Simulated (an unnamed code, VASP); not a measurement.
# HgF2 (1T-HgF2, 1 layer) in two plane-wave programs

Aim: how closely do two programs agree when they are given the same cell, functional and k mesh? Of the first pair: The structure shown is the start of the unnamed-code relaxation below; VASP solves that cell, so the two are compared at the walk's first step.

Main program and level: unnamed code; plane waves, with VASP 6.6.1 beside it; PBE.

## (1) Starting point

The cell holds 3 atoms: 2 F and 1 Hg. Cell: a = 2.568 Å, b = 2.568 Å, c = 19.193 Å, α = 90.0°, β = 90.0°, γ = 120.0°. Vacuum lies along c.

## (2) the unnamed code: relaxation, PBE

The unnamed code runs on its default PAW (the set named soft_2) files.

The two programs are compared at the cell with which this relaxation starts, whose forces are those of its first step.

The input, input.yaml:

```yaml
crystal:
  lattice:
    - [2.568164, 0.0, 0.0]
    - [-1.284082, 2.2240952651, 0.0]
    - [0.0, 0.0, 19.1925758578]
  atoms:
    - { symbol: F, position: [0.6666666667, 0.3333333333, 0.4428795834] }
    - { symbol: Hg, position: [0.0, 0.0, 0.5] }
    - { symbol: F, position: [0.3333333333, 0.6666666667, 0.5571204166] }
kpoints:
  mp_grid: { grid: [12, 12, 1] }
hamiltonian:
  xc: pbe
scf:
  occupations: { method: fermi_dirac, width: 0.05 }
  convergence: { dr2_threshold: 1.0e-08 }
efield:
  axis: 3
  dipole_correction: true
  ramp_position: 0.97
  ramp_width: 0.04
relax:
  f_tol: 0.01
  cell: { fix: [c, alpha, beta] }
output:
  write_potential: true
  write_density: true
  volumetric_format: npy
```

The run is started by

```
dft run input.yaml --threads 4 --pin off --max-ram 8192MiB --backend cpu --events-out ev --progress --plain --runs-dir out
```

Numbers of over 12 decimals in the logs are rounded to 6 here.

The log of the run:

```text
Warning: relax.cell: scf.convergence.dr2_threshold = 1e-8 eV is looser than the 3e-10 eV advised for a relaxation that steers and ends on the stress (1e-10 eV for each atom of the cell: 3). What an SCF threshold leaves in a stress goes as its square root, and in the free energy as the threshold itself, and one threshold admits the most on a small cell: [figures from the program's tests cut] Set scf.convergence.dr2_threshold to 3e-10 eV or tighter. The threshold is an SCF's pass mark: one that does not reach it within its budget of iterations ends unconverged, or closes short of it on a stop that the run arms, and scf.convergence.dr2_threshold's page says what that costs each kind of run
Engine: dft, aarch64-unknown-linux-gnu
Pseudopotentials: kind: paw
Pseudopotential: F, paw, valence charge 7, recommended cutoff 420 eV (normal), F.paw
Pseudopotential: Hg, paw, valence charge 20, recommended cutoff 420 eV (normal), Hg.paw
Functional definition: PBE
  parameter kappa = 0.804
  parameter beta = 0.066725
  exchange = pbe_x(kappa = kappa, mu = beta*pi^2/3)
  correlation = pbe_c(beta = beta)
Crystal: 3 atoms, lattice volume = 109.625 Å³
Basis set: ecut = 420 eV, 2183 PW (Γ), exchange–correlation on 36×36×270 points (8 copies of the dense FFT grid, shifted against one another)
Bands: 21, of which v1, the nominal top of the filled ones, is band 17 counted from 1 (16 counted from 0)
Symmetry: 6 space group operations
k-points: 19 of 144 (time reversal used)
Non-local potential: F, projectors of the file, l = 0: 2, l = 1: 2, l = 2: 1
Non-local potential: Hg, projectors of the file, l = 0: 3, l = 1: 2, l = 2: 2, l = 3: 1
PAW form: soft (Blöchl's): semilocal exchange-correlation on the pseudo side does not see the compensation charge
PAW one-centre angular grid: F, 110 points (default); XC on 64 Gauss nodes
PAW one-centre angular grid: Hg, 590 points (default); XC on 64 Gauss nodes
Initial density: superposition of atomic densities (neutral atoms: chi_scale 0, normalization atom), corrected by the library's trained network
Initial wavefunctions: pseudopotential atomic-orbital guess
Functional: x = pbe(κ = 0.804, μ = 0.219515), c = pbe(β = 0.066725)
SCF iter   1: F=—  HF=-15413.643670 eV  |F-HF|=—  |Δ(HF+E_count)|=         —  Δρ=1.53e-2  dr2=1.34e-1  ethr=1.77e-3  p=0.000 e·Å  D=2.77e-4 V/Å  ΔV_dip=-0.01 eV  dr2_dipole=2.63e-8  V_vac-E_F(+/−)=4.95/4.96 eV  ⟨swp⟩=9.3  Hψ=2688  notcnv=0
efield: sawtooth ramp at fractional position 0.9700 (set: `efield.ramp_position`, or a place that a band, a saddle search or an elastic batch's reference lends), width 0.0400; the density the first Hamiltonian is built on has a dipole p = 0.000 e·Å; the dipole correction subtracts the counter field D = 2.77e-4 V/Å, which shifts the + side's vacuum level by -0.01 eV against the − side's; the planar-averaged density in the ramp window peaks in size at 2.9e-5 e/Å³
preconditioner: auto → none  [insulator: Δε(μ)=1.568 eV  Ē_g=18.602 eV  σ=0.050 eV  W_gap=1.00  n_scr=12 (ndim 8)  ℏωp=18.1 eV  f_vac=0.754  D(μ)=0.00/eV (n_scr^D=0)  ε∞_Penn≈1.9]
SCF iter   2: F=—  HF=-15413.609886 eV  |F-HF|=—  |Δ(HF+E_count)|=   3.38e-2  Δρ=5.37e-3  dr2=6.17e-3  ethr=3.95e-4  p=0.000 e·Å  D=1.29e-4 V/Å  ΔV_dip=-0.00 eV  dr2_dipole=1.24e-8  V_vac-E_F(+/−)=4.22/4.22 eV  ⟨swp⟩=4.2  Hψ=1182  notcnv=0
SCF iter   3: F=—  HF=-15413.612022 eV  |F-HF|=—  |Δ(HF+E_count)|=   2.14e-3  Δρ=2.32e-3  dr2=1.16e-3  ethr=1.82e-5  p=0.000 e·Å  D=2.03e-5 V/Å  ΔV_dip=-0.00 eV  dr2_dipole=4.63e-9  V_vac-E_F(+/−)=4.28/4.28 eV  ⟨swp⟩=3.2  Hψ=760  notcnv=0
SCF iter   4: F=—  HF=-15413.612611 eV  |F-HF|=—  |Δ(HF+E_count)|=   5.89e-4  Δρ=5.80e-4  dr2=2.67e-4  ethr=3.40e-6  p=0.000 e·Å  D=1.54e-4 V/Å  ΔV_dip=-0.00 eV  dr2_dipole=1.27e-7  V_vac-E_F(+/−)=4.28/4.28 eV  ⟨swp⟩=3.4  Hψ=995  notcnv=0
SCF iter   5: F=—  HF=-15413.612529 eV  |F-HF|=—  |Δ(HF+E_count)|=   8.24e-5  Δρ=1.04e-4  dr2=4.12e-6  ethr=7.86e-7  p=-0.000 e·Å  D=-7.08e-5 V/Å  ΔV_dip=0.00 eV  dr2_dipole=4.37e-8  V_vac-E_F(+/−)=4.27/4.27 eV  ⟨swp⟩=2.7  Hψ=825  notcnv=0
SCF iter   6: F=—  HF=-15413.612597 eV  |F-HF|=—  |Δ(HF+E_count)|=   6.80e-5  Δρ=4.63e-5  dr2=5.02e-6  ethr=1.21e-8  p=0.000 e·Å  D=3.29e-4 V/Å  ΔV_dip=-0.01 eV  dr2_dipole=6.54e-7  V_vac-E_F(+/−)=4.27/4.27 eV  ⟨swp⟩=3.1  Hψ=938  notcnv=0
SCF iter   7: F=—  HF=-15413.612596 eV  |F-HF|=—  |Δ(HF+E_count)|=   1.08e-6  Δρ=1.77e-5  dr2=6.23e-7  ethr=1.21e-8  p=-0.000 e·Å  D=-9.38e-5 V/Å  ΔV_dip=0.00 eV  dr2_dipole=7.08e-8  V_vac-E_F(+/−)=4.27/4.27 eV  ⟨swp⟩=2.8  Hψ=747  notcnv=0
[...]
preconditioner: auto → Resta (q_TF=auto, 1.990 Å⁻¹)  ε∞=1.9  [insulator: Δε(μ)=1.849 eV  Ē_g=13.167 eV  σ=0.050 eV  W_gap=1.00  n_scr=18 (ndim 8)  ℏωp=12.6 eV  f_vac=0.774  D(μ)=0.00/eV (n_scr^D=0)  ε∞_Penn≈1.9  vacuum switching on, ρ_ref=1.3e-2 e/Å³]
SCF iter   2: F=—  HF=-15428.661751 eV  |F-HF|=—  |Δ(HF+E_count)|=   1.61e-3  Δρ=8.49e-5  dr2=2.46e-6  ethr=1.89e-8  p=0.000 e·Å  D=6.26e-6 V/Å  ΔV_dip=-0.00 eV  dr2_dipole=4.87e-11  V_vac-E_F(+/−)=7.18/7.18 eV  ⟨swp⟩=2.0  Hψ=718  notcnv=0
SCF iter   3: F=—  HF=-15428.662321 eV  |F-HF|=—  |Δ(HF+E_count)|=   5.70e-4  Δρ=4.28e-5  dr2=4.04e-7  ethr=7.24e-9  p=0.000 e·Å  D=3.68e-6 V/Å  ΔV_dip=-0.00 eV  dr2_dipole=5.06e-11  V_vac-E_F(+/−)=7.18/7.18 eV  ⟨swp⟩=2.3  Hψ=597  notcnv=0
SCF iter   4: F=—  HF=-15428.662604 eV  |F-HF|=—  |Δ(HF+E_count)|=   2.83e-4  Δρ=2.77e-6  dr2=6.61e-9  ethr=2.94e-11  p=0.000 e·Å  D=6.28e-6 V/Å  ΔV_dip=-0.00 eV  dr2_dipole=6.21e-11  V_vac-E_F(+/−)=7.18/7.18 eV  ⟨swp⟩=11.8  Hψ=3273  notcnv=0
SCF iter   5: F=—  HF=-15428.662607 eV  |F-HF|=—  |Δ(HF+E_count)|=   2.76e-6  Δρ=2.44e-6  dr2=1.13e-8  ethr=1.94e-11  p=0.000 e·Å  D=1.50e-6 V/Å  ΔV_dip=-0.00 eV  dr2_dipole=3.74e-10  V_vac-E_F(+/−)=7.18/7.18 eV  ⟨swp⟩=2.2  Hψ=650  notcnv=0
iter 6 met the thresholds in force, and the SCF goes on: an eigenvalue changes by 9.33 meV, over its tolerance of 3.16 meV (output.eigenvalues, Limitations)
SCF iter   6: F=-15428.662607 eV  HF=-15428.662607 eV  |F-HF|=7.80e-8  |Δ(HF+E_count)|=   1.53e-7  Δρ=2.98e-7  dr2=1.56e-10  ethr=1.94e-11  p=0.000 e·Å  D=5.24e-6 V/Å  ΔV_dip=-0.00 eV  dr2_dipole=3.67e-12  V_vac-E_F(+/−)=7.18/7.18 eV  ⟨swp⟩=7.9  Hψ=2569  notcnv=0
iter 7 met the thresholds in force, and the SCF goes on: an eigenvalue changes by 5.12 meV, over its tolerance of 3.16 meV (output.eigenvalues, Limitations)
SCF iter   7: F=-15428.662607 eV  HF=-15428.662607 eV  |F-HF|=2.20e-8  |Δ(HF+E_count)|=   5.62e-8  Δρ=6.87e-8  dr2=6.64e-12  ethr=1.00e-12  p=0.000 e·Å  D=4.92e-6 V/Å  ΔV_dip=-0.00 eV  dr2_dipole=3.43e-15  V_vac-E_F(+/−)=7.18/7.18 eV  ⟨swp⟩=6.6  Hψ=2156  notcnv=0
Mixer restart at iter 7: flushing history
SCF iter   8: F=-15428.662607 eV  HF=-15428.662607 eV  |F-HF|=0.00e0  |Δ(HF+E_count)|=   2.20e-8  Δρ=4.00e-8  dr2=3.32e-12  ethr=1.00e-12  p=0.000 e·Å  D=4.85e-6 V/Å  ΔV_dip=-0.00 eV  dr2_dipole=1.30e-13  V_vac-E_F(+/−)=7.18/7.18 eV  ⟨swp⟩=5.8  Hψ=1970  notcnv=0
SCF 22 converged in 8 iterations: F = -15428.662607 eV  dr2 = 3.32e-12
relax step  22: F+E_penalty+E_count = -15428.66260742 eV  Δ(F+E_penalty+E_count) = -4.489e-3 eV  max|allowed force component| = 1.702e-4 eV/Å  Δτ_max = 0.0000 Å  P = +0.015 GPa  Ω = 226.075 Å³  fix = [c, alpha, beta]  reactions: c -0.001 GPa  stress off target by 2.25e-2 GPa on what of the cell is left free  SCF on the basis re-selected at this cell (its energy is not comparable with the rows above)  (8 SCF iters)
basis re-selected at this cell: Δ(F+E_penalty+E_count) = -4.489e-3 eV, ΔP = +0.009 GPa vs the last step (what re-selecting the basis moved, of the pressure what is left beyond the Pulay correction that the steps carried, after the strain that the cell walked since its last selection, with what the two solves' SCF thresholds leave and, on support functions, any second-order correction that the steps lacked; it is no m [...]
WARN: The output density's exchange-correlation potential varies sharply where the density is thin. Do not read a vacuum level from v_tot or v_xc, or from such a field of the output density. On a cell that repeats whose density bears no net charge and no dipole along the vacuum's axis use v_es (v_loc + v_h of the components); under efield.dipole_correction with no amplitude use v_es + v_field, which holds any externa [...]
SCF converged after 8 iterations
an eigenvalue changed by more than its tolerance at an iteration that met the thresholds in force, so the SCF went on 2 times, its first undamped step at iteration 7: the last check found none over its tolerance
Free energy (F): -15428.662607 eV
Harris-Foulkes:  -15428.662607 eV  (|F-HF|=0.00e0)
Internal energy: -15428.662607 eV  (E = F + TS)
E sigma→0 (E₀):  -15428.662607 eV
Fermi energy:    -4.307229 eV
Dipole field:    D = 0.000005 V/Å  (p = 0.000007 e·Å, saw-weighted, corrected)
Work function:   Φ+ = 7.1814 eV   Φ− = 7.1815 eV
Levels:          The Fermi level and band energies are counted from a zero that moves with the ramp; work functions are not
--- Per-component energies (eV) ---
  E_band       = -906.275027
  E_kinetic    = 1010.903541
  E_local      = -24795.146670  (includes V_loc(G=0)·N_el)
  E_nonlocal   = 223.963647
  E_hartree    = 11843.731716
  E_xc         = -376.359698
  E_vxc        = -461.923340  (∫ρ·V_xc dr)
  E_paw        = -10345.247004  (= ΣΔE_a)
  E_vpaw       = -571.540890  (= ΣTr[D̂ρ^β])
  E_aug_tail   = 0.005292  (compensation charges beyond the density's cutoff)
  E_efield     = 0.000000  (sawtooth field / dipole correction)
  E_vefield    = -0.000035  (∫n·V_field dr)
  E_ewald      = 7009.486568
  E_smearing   = -0.000000  (= −TS)
  E_closure    = 0.000000  (closes the sum)
  Σ components = -15428.662607   (vs F -15428.662607, Δ=0.00e0)
--- Forces (eV/Å), atoms counted from 1 ---
  atom   1  F     -0.00000000     0.00000000     0.00016482
  atom   2  Hg     0.00000000    -0.00000000     0.00000597
  atom   3  F      0.00000000    -0.00000000    -0.00016998
  max |Σ_I F_I| component: 8.08e-7 eV/Å
--- Stress (GPa, compression-positive) ---
        0.022475       0.000000       0.000000
        0.000000       0.022475      -0.000000
        0.000000      -0.000000      -0.000899
  P = ⅓ Tr σ = 0.0147 GPa (0.147 kbar)
--- Band table (eV; the first three rows and the last of 19) ---
  k-point 0: bands = [... 13 lower, -7.1602, -6.7901, -5.2860, -5.2860, -3.4370, 1.1516, 2.6575, 3.2843]
  k-point 1: bands = [... 13 lower, -6.9431, -6.7573, -5.3883, -5.3127, -3.2690, 1.2815, 2.7508, 3.3933]
  k-point 2: bands = [... 13 lower, -6.8668, -6.6844, -5.6492, -5.3745, -2.8102, 1.6423, 3.0253, 3.7147]
  k-point 18: bands = [... 13 lower, -7.2304, -7.2304, -5.9020, -5.9020, -0.4447, 4.3778, 4.6795, 4.6795]
--- Relaxed structure (18 steps of the walk, 18 accepted, 4 SCFs on fresh bases) ---
  F+E_penalty+E_count = -15428.66260742 eV   max|allowed force component| = 1.702e-4 eV/Å   (the final SCF, on the basis selected at the relaxed cell)
  cell:  # Å, volume = 226.0753 Å³
    - [3.688032, 0, 0]
    - [-1.844016, 3.193929, 0]
    - [0, 0, 19.1925758578]
  atoms:
    - { symbol: F, position: [0.666667, 0.333333, 0.447919] }
    - { symbol: Hg, position: [0, 0, 0.500000] }
    - { symbol: F, position: [0.333333, 0.666667, 0.552081] }
```

It took 36 s on 4 threads of Arm Neoverse V1, shared host; peak memory 0.51 GiB.

[end of part 1 of 2]

[Lines on the potential files, build, host, timing and source positions are cut from VASP's logs without a mark.]

[Logs are printed without paths, hosts, clocks, repeated set-up lines and the standing remarks that a program may print on its own settings, such as how far it seeks lower states.]

[Hosts, paths, dates, database ids (printed as entryN), source tags and the programs' standing remarks are cut or masked in the printed files.]

[VASP runs that did not converge can be left out without a line of their own.]
